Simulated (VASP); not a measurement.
OSZICAR of a VASP run on a slab of Si on CoSi$_{2}$ (12 Si and 3 Co atoms, with vacuum):

OSZICAR:
```
...
DAV:   3    -0.873212382138E+02   -0.46169E-02   -0.15511E-01  2320   0.392E+00    0.751E-01
DAV:   4    -0.873200415090E+02    0.11967E-02   -0.22627E-01  2560   0.383E+00    0.663E-01
DAV:   5    -0.873127903602E+02    0.72511E-02   -0.84267E-02  2776   0.255E+00    0.314E-01
DAV:   6    -0.873118502908E+02    0.94007E-03   -0.77247E-03  2368   0.900E-01    0.131E-01
DAV:   7    -0.873122986566E+02   -0.44837E-03   -0.60736E-03  2288   0.614E-01    0.141E-01
DAV:   8    -0.873120076049E+02    0.29105E-03   -0.35172E-03  2448   0.618E-01    0.660E-02
DAV:   9    -0.873119614595E+02    0.46145E-04   -0.41866E-03  2432   0.425E-01    0.476E-02
DAV:  10    -0.873117789858E+02    0.18247E-03   -0.15311E-03  2312   0.247E-01    0.244E-02
DAV:  11    -0.873117118777E+02    0.67108E-04   -0.89084E-05  1800   0.560E-02    0.188E-02
DAV:  12    -0.873116768678E+02    0.35010E-04   -0.17564E-05  1184   0.279E-02    0.147E-02
DAV:  13    -0.873115990202E+02    0.77848E-04   -0.10853E-05  1152   0.218E-02    0.118E-02
DAV:  14    -0.873115761951E+02    0.22825E-04   -0.41598E-06   984   0.143E-02    0.103E-02
DAV:  15    -0.873115589034E+02    0.17292E-04   -0.26236E-06  1064   0.101E-02    0.814E-03
DAV:  16    -0.873115802331E+02   -0.21330E-04   -0.92124E-06  1288   0.139E-02    0.424E-03
DAV:  17    -0.873116194485E+02   -0.39215E-04   -0.28407E-06  1032   0.103E-02    0.326E-03
DAV:  18    -0.873116966589E+02   -0.77210E-04   -0.17413E-06   976   0.508E-03    0.247E-03
DAV:  19    -0.873117762035E+02   -0.79545E-04   -0.94582E-07   992   0.357E-03    0.187E-03
DAV:  20    -0.873118528431E+02   -0.76640E-04   -0.71926E-07  1000   0.277E-03    0.161E-03
DAV:  21    -0.873119219486E+02   -0.69105E-04   -0.81931E-07  1056   0.204E-03    0.135E-03
DAV:  22    -0.873120276736E+02   -0.10573E-03   -0.32817E-06  1168   0.300E-03    0.718E-04
DAV:  23    -0.873120645105E+02   -0.36837E-04   -0.19705E-06  1144   0.241E-03    0.568E-04
DAV:  24    -0.873120691509E+02   -0.46404E-05   -0.32811E-07   984   0.164E-03
   5 F= -.87312069E+02 E0= -.87313789E+02  d E =-.746426E-01  mag=     0.9975
       N       E                     dE             d eps       ncg     rms          rms(c)
DAV:   1    -0.873300058782E+02   -0.17941E-01   -0.32249E+00  1536   0.690E+00    0.454E-01
DAV:   2    -0.873528884833E+02   -0.22883E-01   -0.21094E-01  2384   0.471E+00    0.130E+00
DAV:   3    -0.873452993703E+02    0.75891E-02   -0.31155E-01  2440   0.524E+00    0.751E-01
DAV:   4    -0.873394290408E+02    0.58703E-02   -0.23601E-01  2496   0.383E+00    0.523E-01
DAV:   5    -0.873343636860E+02    0.50654E-02   -0.31227E-02  2440   0.187E+00    0.198E-01
DAV:   6    -0.873339908947E+02    0.37279E-03   -0.81011E-03  2464   0.680E-01    0.125E-01
DAV:   7    -0.873343898328E+02   -0.39894E-03   -0.36998E-03  2328   0.627E-01    0.864E-02
DAV:   8    -0.873344458048E+02   -0.55972E-04   -0.98325E-03  2480   0.707E-01    0.795E-02
DAV:   9    -0.873340870018E+02    0.35880E-03   -0.41875E-03  2504   0.411E-01    0.324E-02
DAV:  10    -0.873341281528E+02   -0.41151E-04   -0.33269E-04  1976   0.132E-01    0.286E-02
DAV:  11    -0.873341455838E+02   -0.17431E-04   -0.32493E-05  1400   0.416E-02    0.219E-02
DAV:  12    -0.873341845335E+02   -0.38950E-04   -0.10425E-05  1144   0.179E-02    0.943E-03
DAV:  13    -0.873341948336E+02   -0.10300E-04   -0.90464E-06  1224   0.221E-02    0.549E-03
DAV:  14    -0.873341933243E+02    0.15093E-05   -0.42008E-06   984   0.137E-02
   6 F= -.87334193E+02 E0= -.87336068E+02  d E =-.221242E-01  mag=     0.9977
       N       E                     dE             d eps       ncg     rms          rms(c)
DAV:   1    -0.873368217954E+02   -0.26270E-02   -0.15740E+00  1536   0.481E+00    0.312E-01
DAV:   2    -0.873473333324E+02   -0.10512E-01   -0.98324E-02  2384   0.320E+00    0.884E-01
DAV:   3    -0.873431097389E+02    0.42236E-02   -0.14089E-01  2424   0.357E+00    0.484E-01
DAV:   4    -0.873409268353E+02    0.21829E-02   -0.94406E-02  2456   0.260E+00    0.362E-01
DAV:   5    -0.873388174733E+02    0.21094E-02   -0.15056E-02  2448   0.131E+00    0.123E-01
DAV:   6    -0.873387618642E+02    0.55609E-04   -0.26764E-03  2440   0.456E-01    0.914E-02
DAV:   7    -0.873389373146E+02   -0.17545E-03   -0.17918E-03  2408   0.458E-01    0.566E-02
DAV:   8    -0.873388911874E+02    0.46127E-04   -0.55977E-03  2656   0.516E-01    0.502E-02
DAV:   9    -0.873387223987E+02    0.16879E-03   -0.16434E-03  2344   0.261E-01    0.178E-02
DAV:  10    -0.873387295185E+02   -0.71199E-05   -0.10505E-04  1776   0.688E-02    0.170E-02
DAV:  11    -0.873387302666E+02   -0.74806E-06   -0.10661E-05  1224   0.263E-02
   7 F= -.87338730E+02 E0= -.87340670E+02  d E =-.266611E-01  mag=     0.9993
       N       E                     dE             d eps       ncg     rms          rms(c)
DAV:   1    -0.873474526065E+02   -0.87231E-02   -0.19964E+00  1536   0.549E+00    0.358E-01
DAV:   2    -0.873699535259E+02   -0.22501E-01   -0.18343E-01  2344   0.481E+00    0.136E+00
DAV:   3    -0.873565396592E+02    0.13414E-01   -0.24156E-01  2464   0.462E+00    0.561E-01
DAV:   4    -0.873511853821E+02    0.53543E-02   -0.10791E-01  2416   0.275E+00    0.298E-01
DAV:   5    -0.873515254803E+02   -0.34010E-03   -0.76687E-03  2520   0.850E-01    0.170E-01
DAV:   6    -0.873506784037E+02    0.84708E-03   -0.25771E-02  2624   0.102E+00    0.134E-01
DAV:   7    -0.873502575567E+02    0.42085E-03   -0.42594E-03  2368   0.705E-01    0.115E-01
DAV:   8    -0.873501834997E+02    0.74057E-04   -0.16057E-03  2240   0.417E-01    0.432E-02
DAV:   9    -0.873500965689E+02    0.86931E-04   -0.47490E-04  2320   0.201E-01    0.235E-02
DAV:  10    -0.873500601575E+02    0.36411E-04   -0.17467E-04  1872   0.838E-02    0.116E-02
DAV:  11    -0.873500428720E+02    0.17286E-04   -0.47364E-05  1648   0.544E-02    0.985E-03
DAV:  12    -0.873500349359E+02    0.79360E-05   -0.15466E-05  1184   0.266E-02
   8 F= -.87350035E+02 E0= -.87351684E+02  d E =-.113047E-01  mag=     0.9995
       N       E                     dE             d eps       ncg     rms          rms(c)
DAV:   1    -0.873510444976E+02   -0.10016E-02   -0.15739E+00  1536   0.487E+00    0.316E-01
DAV:   2    -0.873708422585E+02   -0.19798E-01   -0.15728E-01  2352   0.432E+00    0.124E+00
DAV:   3    -0.873588877107E+02    0.11955E-01   -0.22260E-01  2480   0.429E+00    0.529E-01
DAV:   4    -0.873536269167E+02    0.52608E-02   -0.81621E-02  2368   0.248E+00    0.242E-01
DAV:   5    -0.873549888322E+02   -0.13619E-02   -0.89834E-03  2568   0.833E-01    0.182E-01
DAV:   6    -0.873532742342E+02    0.17146E-02   -0.19725E-02  2584   0.102E+00    0.123E-01
DAV:   7    -0.873535592630E+02   -0.28503E-03   -0.27289E-03  2328   0.482E-01    0.108E-01
DAV:   8    -0.873532206216E+02    0.33864E-03   -0.25035E-03  2296   0.359E-01    0.401E-02
DAV:   9    -0.873531137168E+02    0.10690E-03   -0.35247E-04  2320   0.159E-01    0.236E-02
DAV:  10    -0.873530711391E+02    0.42578E-04   -0.14504E-04  1808   0.806E-02    0.129E-02
DAV:  11    -0.873530543425E+02    0.16797E-04   -0.52151E-05  1656   0.555E-02    0.728E-03
DAV:  12    -0.873530511415E+02    0.32010E-05   -0.18940E-05  1264   0.242E-02
   9 F= -.87353051E+02 E0= -.87354324E+02  d E =-.143209E-01  mag=     0.9998
       N       E                     dE             d eps       ncg     rms          rms(c)
DAV:   1    -0.873552699080E+02   -0.22156E-02   -0.12188E+00  1536   0.418E+00    0.241E-01
DAV:   2    -0.873595160176E+02   -0.42461E-02   -0.42259E-02  2304   0.224E+00    0.532E-01
DAV:   3    -0.873579551628E+02    0.15609E-02   -0.41380E-02  2288   0.244E+00    0.280E-01
DAV:   4    -0.873595348222E+02   -0.15797E-02   -0.54203E-02  2528   0.198E+00    0.419E-01
DAV:   5    -0.873566422290E+02    0.28926E-02   -0.20330E-02  2560   0.125E+00    0.822E-02
DAV:   6    -0.873570315303E+02   -0.38930E-03   -0.45366E-03  2608   0.612E-01    0.118E-01
DAV:   7    -0.873567651979E+02    0.26633E-03   -0.67052E-03  2576   0.631E-01    0.366E-02
DAV:   8    -0.873566740307E+02    0.91167E-04   -0.24187E-03  2472   0.323E-01    0.330E-02
DAV:   9    -0.873566419389E+02    0.32092E-04   -0.59839E-04  2312   0.154E-01    0.169E-02
DAV:  10    -0.873566468552E+02   -0.49163E-05   -0.63002E-05  1744   0.427E-02
  10 F= -.87356647E+02 E0= -.87357653E+02  d E =-.359571E-02  mag=     1.0004
       N       E                     dE             d eps       ncg     rms          rms(c)
DAV:   1    -0.873566604102E+02   -0.18471E-04   -0.99112E-03  1536   0.378E-01    0.212E-02
DAV:   2    -0.873566954123E+02   -0.35002E-04   -0.35387E-04  2336   0.136E-01    0.343E-02
DAV:   3    -0.873566981123E+02   -0.27001E-05   -0.64186E-04  2192   0.212E-01    0.387E-02
DAV:   4    -0.873566810636E+02    0.17049E-04   -0.26935E-04  1856   0.168E-01    0.242E-02
DAV:   5    -0.873566782113E+02    0.28523E-05   -0.66643E-05  1328   0.988E-02
  11 F= -.87356678E+02 E0= -.87357643E+02  d E =-.362707E-02  mag=     1.0009
       N       E                     dE             d eps       ncg     rms          rms(c)
DAV:   1    -0.873571989888E+02   -0.51793E-03   -0.42060E-02  1544   0.808E-01    0.709E-02
DAV:   2    -0.873578106741E+02   -0.61169E-03   -0.57184E-03  2280   0.768E-01    0.210E-01
DAV:   3    -0.873574980487E+02    0.31263E-03   -0.70952E-03  2456   0.793E-01    0.828E-02
DAV:   4    -0.873575341627E+02   -0.36114E-04   -0.51121E-03  2552   0.602E-01    0.838E-02
DAV:   5    -0.873573448136E+02    0.18935E-03   -0.11783E-03  2496   0.362E-01    0.362E-02
DAV:   6    -0.873574168478E+02   -0.72034E-04   -0.11732E-03  2272   0.237E-01    0.447E-02
DAV:   7    -0.873573226616E+02    0.94186E-04   -0.48475E-04  2256   0.185E-01    0.227E-02
DAV:   8    -0.873573118954E+02    0.10766E-04   -0.13829E-04  1728   0.878E-02    0.129E-02
DAV:   9    -0.873573115808E+02    0.31455E-06   -0.35941E-05  1296   0.487E-02
  12 F= -.87357312E+02 E0= -.87358158E+02  d E =-.633370E-03  mag=     1.0020
```

Question: Which electronic solver shows in the log?

Answer: It is blocked Davidson (ALGO = Normal, or the opening steps of other solvers). The INCAR had ALGO = Normal.

Question: How was spin treated?

Answer: Collinear spin (ISPIN = 2): the summary line carries one mag value, 1.00 μB in the cell.

Question: Can the final energy be trusted as converged?

Answer: The run converged. It stopped with EDIFF = 1E-5, NELM = 100, NSW = 70 and EDIFFG = -0.03 after 12 ionic steps (PBE GGA, plane waves, VASP's PBE PAW potentials (set 64)).

The cell is a stack of Si and CoSi$_{2}$ on one in-plane lattice, with vacuum above and below. The largest site moment is on the outermost Si atom of the bare Si surface, and the Co atoms are nearly non-magnetic. That Si atom has a dangling bond, because the small cell keeps the surface from reconstructing. Real silicon surfaces of this orientation reconstruct, so the moment belongs to this ideal surface and doesn't show that real bare silicon is magnetic.
